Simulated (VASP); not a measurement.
# Ta3Re (Fm-3m) in VASP: further runs, part 2 of 2

VASP 6.6.1. The steps go on from the part before.

**4. Single point, PBEsol**

This run uses another cell than the first one, of 16.60 Å³/atom, 1.015 times its volume.

INCAR

```
SYSTEM = Ta3Re
PREC     = Accurate       ! precision mode
ENCUT    = 520            ! plane-wave cutoff, eV
EDIFF    = 1E-7           ! SCF threshold, eV
ISMEAR   = 1              ! smearing method
SIGMA    = 0.05           ! smearing width, eV
LREAL    = .FALSE.        ! projectors in reciprocal space
LASPH    = .TRUE.         ! aspherical terms in the spheres
NELM     = 60             ! most SCF steps
ALGO     = Normal         ! electronic algorithm
ISIF     = 2              ! what is computed and relaxed
LWAVE    = .FALSE.        ! write WAVECAR
LCHARG   = .FALSE.        ! write CHGCAR
GGA      = PS             ! functional
NBANDS   = 28             ! bands
```

KPOINTS

```
regular mesh
0
G
  7 7 7
  0 0 0
```

POSCAR

```
Ta3Re
1.0
    0.0000000000      3.2142101082      3.2142101082
    3.2142101082      0.0000000000      3.2142101082
    3.2142101082      3.2142101082      0.0000000000
Re Ta
1 3
Direct
    0.0000000000      0.0000000000      0.0000000000
    0.5000000000      0.5000000000      0.5000000000
    0.2500000000      0.2500000000      0.2500000000
    0.7500000000      0.7500000000      0.7500000000
```

Potentials or basis: VASP PAW PBE potentials, release 64 (Re, Ta_pv).

Launch:

```sh
$ cat potpaw_PBE.64/Re/POTCAR potpaw_PBE.64/Ta_pv/POTCAR > POTCAR
$ mpirun -np 1 vasp_std > vasp.out
```

OUTCAR:

```text
SYSTEM = Ta3Re
   PREC = Accurate
   ENCUT = 520
   EDIFF = 1E-7
   ISMEAR = 1
   LREAL = .FALSE.
   LASPH = .TRUE.
   NELM = 60
   ISIF = 2
   GGA = PS

 ion  position               nearest neighbor table
   1  0.000  0.000  0.000-   4 2.78   4 2.78   4 2.78   3 2.78   4 2.78   3 2.78   3 2.78   3 2.78
                             2 3.21   2 3.21   2 3.21   2 3.21   2 3.21   2 3.21
   2  0.500  0.500  0.500-   3 2.78   3 2.78   3 2.78   3 2.78   4 2.78   4 2.78   4 2.78   4 2.78
                             1 3.21   1 3.21   1 3.21   1 3.21   1 3.21   1 3.21
   3  0.250  0.250  0.250-   1 2.78   1 2.78   1 2.78   1 2.78   2 2.78   2 2.78   2 2.78   2 2.78
                             4 3.21   4 3.21   4 3.21   4 3.21   4 3.21   4 3.21
   4  0.750  0.750  0.750-   2 2.78   2 2.78   2 2.78   1 2.78   2 2.78   1 2.78   1 2.78   1 2.78
                             3 3.21   3 3.21   3 3.21   3 3.21   3 3.21   3 3.21

  LATTYP: Found a face centered cubic cell.
 ALAT       =     6.4284202164

  Lattice vectors:

 A1 = (   0.0000000000,   3.2142101082,   3.2142101082)
 A2 = (   3.2142101082,   0.0000000000,   3.2142101082)
 A3 = (   3.2142101082,   3.2142101082,   0.0000000000)

Analysis of symmetry for initial positions (statically):
=====================================================================
 Subroutine PRICEL returns:
 Original cell was already a primitive cell.

 Routine SETGRP: Setting up the symmetry group for a
 face centered cubic supercell.

 Subroutine GETGRP returns: Found 48 space group operations
 (whereof 48 operations were pure point group operations)
 out of a pool of 48 trial point group operations.

The static configuration has the point symmetry O_h .

Analysis of symmetry for dynamics (positions and initial velocities):
=====================================================================
 Subroutine PRICEL returns:
 Original cell was already a primitive cell.

 Routine SETGRP: Setting up the symmetry group for a
 face centered cubic supercell.

 Subroutine GETGRP returns: Found 48 space group operations
 (whereof 48 operations were pure point group operations)
 out of a pool of 48 trial point group operations.

The dynamic configuration has the point symmetry O_h .

 Subroutine INISYM returns: Found 48 space group operations
 (whereof 48 operations are pure point group operations),
 and found     1 'primitive' translations

----------------------------------------------------------------------------------------

                                     Primitive cell

  volume of cell :      66.4130

  direct lattice vectors                    reciprocal lattice vectors
     0.000000000  3.214210108  3.214210108    -0.155559215  0.155559215  0.155559215
     3.214210108  0.000000000  3.214210108     0.155559215 -0.155559215  0.155559215
     3.214210108  3.214210108  0.000000000     0.155559215  0.155559215 -0.155559215

  length of vectors
     4.545579527  4.545579527  4.545579527     0.269436463  0.269436463  0.269436463

  position of ions in fractional coordinates (direct lattice)
     0.000000000  0.000000000  0.000000000
     0.500000000  0.500000000  0.500000000
     0.250000000  0.250000000  0.250000000
     0.750000000  0.750000000  0.750000000

  ion indices of the primitive-cell ions
   primitive index   ion index
                 1           1
                 2           2
                 3           3
                 4           4

[... 28 lines left out ...]
  0.000000  0.000000  0.000000      1.000000
  0.142857  0.000000  0.000000      8.000000
  0.285714  0.000000  0.000000      8.000000
  0.428571  0.000000  0.000000      8.000000
  0.142857  0.142857  0.000000      6.000000
  0.285714  0.142857  0.000000     24.000000
[... 12 lines left out ...]
 -0.428571  0.428571  0.142857     24.000000
 -0.285714  0.428571  0.142857     24.000000
   k-points           NKPTS =     20   k-points in BZ     NKDIM =     20   number of bands    NBANDS=     28
   number of dos      NEDOS =    301   number of ions     NIONS =      4
   total plane-waves  NPLWV =  46656
   dimension x,y,z NGX =    36 NGY =   36 NGZ =   36
   dimension x,y,z NGXF=    72 NGYF=   72 NGZF=   72
   ions per type =               1   3
   NGX,Y,Z   is equivalent  to a cutoff of  13.17, 13.17, 13.17 a.u.
   NGXF,Y,Z  is equivalent  to a cutoff of  26.33, 26.33, 26.33 a.u.
 SYSTEM =  Ta3Re
   PREC   = accura    normal or accurate (medium, high low for compatibility)
   ISTART =      0    job   : 0-new  1-cont  2-samecut
   ICHARG =      2    charge: 1-file 2-atom 10-const
   ISPIN  =      1    spin polarized calculation?
   LNONCOLLINEAR =      F non collinear calculations
   LSORBIT =      F    spin-orbit coupling
   LASPH  =      T    aspherical Exc in radial PAW
   ENCUT  =  520.0 eV  38.22 Ry    6.18 a.u.   8.45  8.45  8.45*2*pi/ulx,y,z
   NELM   =     60;   NELMIN=  2; NELMDL= -5     # of ELM steps
   EDIFF  = 0.1E-06   stopping-criterion for ELM
   LREAL  =      F    real-space projection
   EDIFFG = 0.1E-05   stopping-criterion for IOM
   NSW    =      0    number of steps for IOM
   IBRION =     -1    ionic relax: 0-MD 1-quasi-New 2-CG
   NFREE  =      0    steps in history (QN), initial steepest desc. (CG)
   ISIF   =      2    stress and relaxation
   ISYM   =      2    0-nonsym 1-usesym 2-fastsym
   POTIM  = 0.5000    time-step for ionic-motion
   TEBEG  =    0.0;   TEEND  =   0.0 temperature during run
   PSTRESS=    0.0 pullay stress
   NELECT =      40.0000    total number of electrons
   NUPDOWN=      -1.0000    fix difference up-down
   EMIN   =  10.00;   EMAX   =-10.00  energy-range for DOS
   EFERMI =   0.00;   METHOD = LEGACY
   ISMEAR =     1;   SIGMA  =   0.05  broadening in eV -4-tet -1-fermi 0-gaus
   EFERMI_NEDOS =   21; number of points for ismear=-14 and -15
   IALGO  =     38    algorithm
   IMIX   =      4    mixing-type and parameters
     AMIX     =   0.40;   BMIX     =  1.00
     AMIX_MAG =   1.60;   BMIX_MAG =  1.00
  volume/ion in A,a.u.               =      16.60       112.04
  Fermi-wavevector in a.u.,A,eV,Ry     =   1.382538  2.612619 26.006349  1.911413
  Thomas-Fermi vector in A             =   2.507220
   LORBIT       =      0    0 simple, 1 ext, 2 COOP (PROOUT), +10 PAW based schemes
   GGA     = PS    functional components
   LHFCALC =     F    Hartree Fock is set to
   AEXX    =    0.0000 exact exchange contribution
   IVDW    =     0    specifies the selected vdW correction
   LEPSILON=     F    determine dielectric tensor
   LRPA    =     F    only Hartree local field effects (RPA)
 non-spin polarized calculation
 Methfessel and Paxton  Order N= 1 SIGMA  =   0.05
  energy-cutoff  :      520.00
  volume of cell :       66.41
 maximum number of plane-waves:      1808
 NGX is ok and might be reduce to    36
   NGX = 17   NGY = 17   NGZ = 17

 number of electron      39.9999997 magnetization

 Free energy of the ion-electron system (eV)
  ---------------------------------------------------
  ext. energy  EPLUGINS =         0.00000000
  ---------------------------------------------------
  free energy    TOTEN  =       -51.90853805 eV

  energy without entropy =      -51.90669191  energy(sigma->0) =      -51.90792267

 E-fermi :   6.1519     XC(G=0): -13.1550

 val. band max:        6.1489198463   @ k =   0.1429   0.0000   0.0000
 cond. band min:       6.1562110043   @ k =  -0.4286   0.4286   0.1429
 fundamental gap:      0.0072911580
 Fermi energy:         6.1518801438

 k-point     1 :       0.0000    0.0000    0.0000
  band No.  band energies     occupation
      1     -27.6780      2.00000
      2     -27.6780      2.00000
      3     -27.6780      2.00000
      4     -27.5956      2.00000
      5     -27.5956      2.00000
      6     -27.5956      2.00000
[... 609 lines left out ...]
     27      10.6357      0.00000
     28      10.8995      0.00000

------------------------ aborting loop because EDIFF is reached ----------------------------------------

  FORCE on cell =-STRESS in cart. coord.  units (eV):
  Direction    XX          YY          ZZ          XY          YZ          ZX
  --------------------------------------------------------------------------------------
  -------------------------------------------------------------------------------------
  Total        0.0774559      0.0774559      0.0774559     -0.0000000      0.0000000      0.0000000
  in kB        1.8685833      1.8685833      1.8685833     -0.0000000      0.0000000      0.0000000
  external PRESSURE =       1.8685833 kB  Pullay stress =       0.0000000 kB

 VOLUME and BASIS-vectors are now :
 -----------------------------------------------------------------------------
  energy-cutoff  :      520.00
  volume of cell :       66.41
      direct lattice vectors                 reciprocal lattice vectors
     0.000000000  3.214210108  3.214210108    -0.155559215  0.155559215  0.155559215
     3.214210108  0.000000000  3.214210108     0.155559215 -0.155559215  0.155559215
     3.214210108  3.214210108  0.000000000     0.155559215  0.155559215 -0.155559215

 POSITION                                       TOTAL-FORCE (eV/Angst)
 -----------------------------------------------------------------------------------
      0.00000      0.00000      0.00000         0.000000     -0.000000      0.000000
      3.21421      3.21421      3.21421         0.000000     -0.000000      0.000000
      1.60711      1.60711      1.60711         0.000000      0.000000      0.000000
      4.82132      4.82132      4.82132        -0.000000     -0.000000     -0.000000
 -----------------------------------------------------------------------------------
    total drift:                                0.000000      0.000000      0.000000

  FREE ENERGIE OF THE ION-ELECTRON SYSTEM (eV)
  ---------------------------------------------------
  free  energy   TOTEN  =       -51.9085380538 eV

  energy  without entropy=      -51.9066919102  energy(sigma->0) =      -51.90792267
```

Run time: 28 s. Hardware: 1 thread of Intel Xeon Platinum 8559C (Emerald Rapids), shared host; peak memory 0.21 GiB.

What came out:

| Quantity | Value |
| --- | --- |
| Free energy | -51.9085 eV |
| Pressure | 0.2 GPa |
| Band gap on the k mesh | zero (band 20 reaches 7.43 eV, above the bottom of band 21 at 4.97 eV) |

Caveat: the PAW data sets were made with another functional, which shifts forces and pressure a little; spin-orbit coupling is left out, which moves the levels of the heavy elements.

**5. Single point, PBEsol**

This run uses another cell than the first one, of 16.85 Å³/atom, 1.030 times its volume.

INCAR

```
SYSTEM = Ta3Re
PREC = Accurate ; ENCUT = 520
EDIFF = 1E-6 ; ISMEAR = 1
SIGMA = 0.05 ; LREAL = .False.
LASPH = .True. ; NELM = 80
ALGO = Normal ; ISIF = 2
LWAVE = .False. ; LCHARG = .True.
GGA = PS ; LELF = .True.
LVHAR = .True. ; NBANDS = 28
```

KPOINTS

```
regular mesh
0
Gamma
  7 7 7
  0 0 0
```

POSCAR

```
Ta3Re
1.0
    0.0000000000      3.2302014665      3.2302014665
    3.2302014665      0.0000000000      3.2302014665
    3.2302014665      3.2302014665      0.0000000000
Re Ta
1 3
Direct
    0.0000000000      0.0000000000      0.0000000000
    0.5000000000      0.5000000000      0.5000000000
    0.2500000000      0.2500000000      0.2500000000
    0.7500000000      0.7500000000      0.7500000000
```

Launch:

```sh
$ cat potpaw_PBE.64/Re/POTCAR potpaw_PBE.64/Ta_pv/POTCAR > POTCAR
$ mpirun -np 1 vasp_std > vasp.out
```

Run time: 25 s. Hardware: 1 thread of Intel Xeon Platinum 8559C (Emerald Rapids), shared host; peak memory 0.21 GiB.

It converged, with:

| Item | Value |
| --- | --- |
| Free energy | -51.8987 eV |
| Pressure | -3.5 GPa |
| Band gap on the k mesh | zero (band 20 reaches 7.26 eV, above the bottom of band 21 at 4.87 eV) |

Levels at points of the mesh, in eV from the Fermi level:
```tsv
k point	band 17	band 18	band 19	band 20	band 21	band 22	band 23	band 24
(0.00, 0.00, 0.00)	-1.62	-1.62	0.18	0.18	0.18	2.60	2.60	4.71
```

Caveat: the PAW data sets were made with another functional, which shifts forces and pressure a little; spin-orbit coupling is left out, which moves the levels of the heavy elements.

**6. Relaxation of cell and atoms, PBEsol**

This run uses another cell than the first one, of 16.60 Å³/atom, 1.015 times its volume.

INCAR

```
SYSTEM = Ta3Re
  ALGO = Normal
  EDIFF = 1E-6
  EDIFFG = -0.02
  ENCUT = 600
  GGA = PS
  IBRION = 2
  ISIF = 3
  ISMEAR = 1
  LASPH = .True.
  LCHARG = .False.
  LREAL = .False.
  LWAVE = .False.
  NELM = 60
  NSW = 80
  PREC = Accurate
  SIGMA = 0.05
```

KPOINTS

```
k-points
0
Gamma
  7 7 7
  0 0 0
```

POSCAR

```
Ta3Re
1.0
    0.0000000000      3.2142101082      3.2142101082
    3.2142101082      0.0000000000      3.2142101082
    3.2142101082      3.2142101082      0.0000000000
Re Ta
1 3
Direct
    0.0000000000      0.0000000000      0.0000000000
    0.5000000000      0.5000000000      0.5000000000
    0.2500000000      0.2500000000      0.2500000000
    0.7500000000      0.7500000000      0.7500000000
```

Potentials or basis: VASP PAW PBE potentials, release 64 (Re, Ta_pv).

Launch:

```sh
$ cat potpaw_PBE.64/Re/POTCAR potpaw_PBE.64/Ta_pv/POTCAR > POTCAR
$ mpirun -np 1 vasp_std > vasp.out
```

OUTCAR:

```text
SYSTEM = Ta3Re
   EDIFF = 1E-6
   EDIFFG = -0.02
   ENCUT = 600
   GGA = PS
   IBRION = 2
   ISIF = 3
   ISMEAR = 1
   LASPH = .True.
   LREAL = .False.
   NELM = 60
   NSW = 80
   PREC = Accurate

 ion  position               nearest neighbor table
   1  0.000  0.000  0.000-   4 2.78   4 2.78   4 2.78   3 2.78   4 2.78   3 2.78   3 2.78   3 2.78
                             2 3.21   2 3.21   2 3.21   2 3.21   2 3.21   2 3.21
   2  0.500  0.500  0.500-   3 2.78   3 2.78   3 2.78   3 2.78   4 2.78   4 2.78   4 2.78   4 2.78
                             1 3.21   1 3.21   1 3.21   1 3.21   1 3.21   1 3.21
   3  0.250  0.250  0.250-   1 2.78   1 2.78   1 2.78   1 2.78   2 2.78   2 2.78   2 2.78   2 2.78
                             4 3.21   4 3.21   4 3.21   4 3.21   4 3.21   4 3.21
   4  0.750  0.750  0.750-   2 2.78   2 2.78   2 2.78   1 2.78   2 2.78   1 2.78   1 2.78   1 2.78
                             3 3.21   3 3.21   3 3.21   3 3.21   3 3.21   3 3.21

  LATTYP: Found a face centered cubic cell.
[... 190 lines left out ...]
  Total        0.0973542      0.0973542      0.0973542     -0.0000000     -0.0000000      0.0000000
  in kB        2.3486197      2.3486197      2.3486197     -0.0000000     -0.0000000      0.0000000
  external PRESSURE =       2.3486197 kB  Pullay stress =       0.0000000 kB
[... 63 lines left out ...]
--------------------------------------- Ionic step        3  -------------------------------------------

 number of electron      39.9999997 magnetization

 Free energy of the ion-electron system (eV)
  ---------------------------------------------------
  ext. energy  EPLUGINS =         0.00000000
  ---------------------------------------------------
  free energy    TOTEN  =       -51.91024064 eV

  energy without entropy =      -51.90837521  energy(sigma->0) =      -51.90961883

 E-fermi :   6.1437     XC(G=0): -13.1503

 val. band max:        6.1414072942   @ k =   0.1429   0.0000   0.0000
 cond. band min:       6.1484790163   @ k =  -0.4286   0.4286   0.1429
 fundamental gap:      0.0070717222
 Fermi energy:         6.1437213951

 k-point     1 :       0.0000    0.0000    0.0000
  band No.  band energies     occupation
      1     -27.6868      2.00000
      2     -27.6868      2.00000
      3     -27.6868      2.00000
      4     -27.6048      2.00000
      5     -27.6048      2.00000
      6     -27.6048      2.00000
[... 560 lines left out ...]
  FREE ENERGIE OF THE ION-ELECTRON SYSTEM (eV)
  ---------------------------------------------------
  free  energy   TOTEN  =       -51.9102406376 eV

  energy  without entropy=      -51.9083752115  energy(sigma->0) =      -51.90961883

 reached required accuracy - stopping structural energy minimisation
```

CONTCAR:

```text
Ta3Re
   1.00000000000000
     0.0000000000000000    3.2151408382424105    3.2151408382424105
     3.2151408382424105   -0.0000000000000000    3.2151408382424105
     3.2151408382424105    3.2151408382424105    0.0000000000000000
  Re              Ta
     1     3
Direct
     0.0000000000000000    0.0000000000000000    0.0000000000000000
     0.5000000000000000    0.5000000000000000    0.5000000000000000
     0.2500000000000000    0.2500000000000000    0.2500000000000000
     0.7500000000000000    0.7500000000000000    0.7500000000000000

  0.00000000E+00  0.00000000E+00  0.00000000E+00
  0.00000000E+00  0.00000000E+00  0.00000000E+00
  0.00000000E+00  0.00000000E+00  0.00000000E+00
  0.00000000E+00  0.00000000E+00  0.00000000E+00
```

It took 47 s on 1 thread of Intel Xeon Platinum 8559C (Emerald Rapids), shared host; peak memory 0.23 GiB.

Results:

| Item | Value |
| --- | --- |
| Free energy | -51.9102 eV |
| Relaxed volume | 16.62 Å³/atom |
| Relaxed cell | a = 4.547 Å, b = 4.547 Å, c = 4.547 Å, α = 60.00°, β = 60.00°, γ = 60.00° |
| Space group after relaxing (to 0.05 Å) | Fm-3m (No. 225) |
| Energy gained by relaxing | 0.0 meV/atom |
| Ionic steps | 3 |
| Pressure after relaxing | 0.0 GPa |
| Band gap on the k mesh | zero (band 20 reaches 7.42 eV, above the bottom of band 21 at 4.96 eV) |

Final structure:
```xyz
4
Lattice="0.0000 3.2151 3.2151 3.2151 0.0000 3.2151 3.2151 3.2151 0.0000" Properties=species:S:1:pos:R:3 pbc="T T T"
Re    0.0000    0.0000    0.0000
Ta    3.2151    3.2151    3.2151
Ta    1.6076    1.6076    1.6076
Ta    4.8227    4.8227    4.8227
```

Levels at points of the mesh, in eV from the Fermi level:
| k point | band 18 | band 19 | band 20 | band 21 | band 22 | band 23 |
| --- | --- | --- | --- | --- | --- | --- |
| (0.00, 0.00, 0.00) | -1.64 | 0.17 | 0.17 | 0.17 | 2.64 | 2.64 |

Caveat: the PAW data sets were made with another functional, which shifts forces and pressure a little; spin-orbit coupling is left out, which moves the levels of the heavy elements.

**7. Overview**

```csv
task,cell,cutoff (eV),gap on the mesh (eV),pressure (GPa)
single point,"a = 4.523 Å, angles 60.0°, 4 atoms",520,none,4.1
single point,"a = 4.546 Å, angles 60.0°, 4 atoms",520,none,0.2
single point,"a = 4.568 Å, angles 60.0°, 4 atoms",520,none,-3.5
relaxation of cell and atoms,"relaxed from a = 4.546 Å, angles 60.0°, 4 atoms",600,none,0.0
```

Alike in all rows: level PBEsol; potentials or basis VASP PAW PBE potentials, release 64 (Re, Ta_pv); no spin polarisation; k mesh 7 × 7 × 7; smearing methfessel-paxton 0.05 eV.

Caveats: the PAW data sets were made with another functional, which shifts forces and pressure a little; spin-orbit coupling is left out, which moves the levels of the heavy elements.

Total energies depend on the potentials used, so only differences within one code and one set of settings carry meaning.
